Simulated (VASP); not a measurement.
# PbS: screened Coulomb integrals of an active space by constrained RPA

PbS, molecule in box, 2 atoms in the cell. PBE, constrained RPA for the effective Coulomb interaction; PAW potentials S_GW, Pb_d_GW (PBE set).

| Bond length | Target states | Screened U within a state, mean (eV) | Screened U' between states, mean (eV) | Screened J (eV) | Bare U within a state, mean (eV) | Bare U' between states, mean (eV) | Time (s) |
|---|---|---|---|---|---|---|---|
| 2.058 Å, 0.90 times that of the relaxed molecule | HOMO to LUMO+1 | 5.82 | 5.17 | 0.30 | 8.92 | 7.90 | 93 |
| 2.287 Å, 1.00 times that of the relaxed molecule | HOMO-1 to LUMO+1 | 5.91 | 5.00 | 0.56 | 9.59 | 8.11 | 108 |
| 2.630 Å, 1.15 times that of the relaxed molecule | HOMO-1 to LUMO+1 | 5.43 | 4.39 | 0.52 | 9.49 | 7.71 | 100 |
| 2.973 Å, 1.30 times that of the relaxed molecule | HOMO-1 to LUMO+1 | 4.89 | 3.98 | 0.54 | 9.19 | 7.45 | 105 |
| 3.430 Å, 1.50 times that of the relaxed molecule | HOMO-1 to LUMO+1 | 4.60 | 3.56 | 0.48 | 9.13 | 7.05 | 90 |
| 4.116 Å, 1.80 times that of the relaxed molecule | HOMO-1 to LUMO+1 | 3.43 | 2.99 | 0.58 | 7.92 | 6.92 | 108 |
| 5.031 Å, 2.20 times that of the relaxed molecule | HOMO-1 to LUMO+2 | 3.83 | 2.97 | 0.30 | 8.53 | 6.07 | 158 |

Limits: the periodic box is only 5.50 Å wide at its narrowest and no larger one was tried.

## Input of the first row

INCAR.step1:
```
SYSTEM = PbS
ENCUT = 350 ; PREC = Accurate
ISMEAR = -1 ; SIGMA = 0.02
LASPH = .TRUE. ; EDIFF = 1E-7
GGA = PE ; ALGO = Normal
NELM = 150 ; LWAVE = .TRUE.
LCHARG = .FALSE.
```

INCAR.step2, as INCAR.step1 but for:
```
- ALGO = Normal
- NELM = 150
+ ALGO = Exact
+ NELM = 1
+ NBANDS = 131
+ LOPTICS = .TRUE.
```

INCAR.step3:
```
SYSTEM = PbS
ENCUT = 350 ; PREC = Accurate
ISMEAR = -1 ; SIGMA = 0.02
LASPH = .TRUE. ; GGA = PE
ALGO = CRPA ; NBANDS = 132
ENCUTGW = 90 ; PRECFOCK = Fast
LOCALIZED_BASIS = BLOCH ; LWAVE = .FALSE.
LCHARG = .FALSE. ; NCRPA_BANDS = 11 12 13
NTARGET_STATES = 11 12 13
```

KPOINTS:
```
k-points
0
Gamma
  1 1 1
```

POSCAR:
```
PbS
1.0
    5.5000000000      0.0000000000      0.0000000000
    0.0000000000      5.5000000000      0.0000000000
    0.0000000000      0.0000000000      7.5600000000
S Pb
1 1
Direct
    0.5000000000      0.5000000000      0.3638772100
    0.5000000000      0.5000000000      0.6361227900
```

Commands (each step's output is kept before the next begins):
```
cat potpaw_PBE.64/S_GW/POTCAR potpaw_PBE.64/Pb_d_GW/POTCAR > POTCAR
cp INCAR.step1 INCAR
mpirun -np 4 vasp_std > vasp.out
cp INCAR.step2 INCAR
mpirun -np 4 vasp_std > vasp.out
cp INCAR.step3 INCAR
mpirun -np 4 vasp_std > vasp.out
```

VASP 6.6.1 took 93 s on 4 cores (Intel Xeon Platinum 8488C (Sapphire Rapids)), a shared host.
